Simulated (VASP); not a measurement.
Data:

```xyz
2
Lattice="0.0000 2.2661 2.2661 2.2217 0.0444 2.2217 2.2217 2.2217 0.0444" Properties=species:S:1:pos:R:3 pbc="T T T"
Ta     0.0000     0.0000     0.0000
C      2.2217     2.2661     2.2661
```

Method: PBEsol GGA, VASP's PBE PAW potentials (set 64) (plane waves; VASP). Settings: 600 eV cut-off, 14×14×14 Γ-centred mesh, first-order Methfessel-Paxton smearing of 0.10 eV, potentials Ta_pv C.

Unless said otherwise, spin-orbit coupling is left out, though it shifts the bands of the heavy elements here.

Question: What does the run give for the energy per atom (σ→0), band gap (on the k-mesh) with the smallest direct gap where there is one?

Answer: 
```
Quantity                                                    Result
------------------------  ----------------------------------------
band gap (on the k-mesh)  none (metal, semimetal or under 0.01 eV)
energy per atom (σ→0)                              -11.750 eV/atom
```

Total energies compare only between runs with the same potentials, cut-off and functional.

The compound is TaC in the rock salt structure. This cell was strained or had an atom moved on purpose. The electron count is odd and the run is not spin-polarised, which forces a metal.
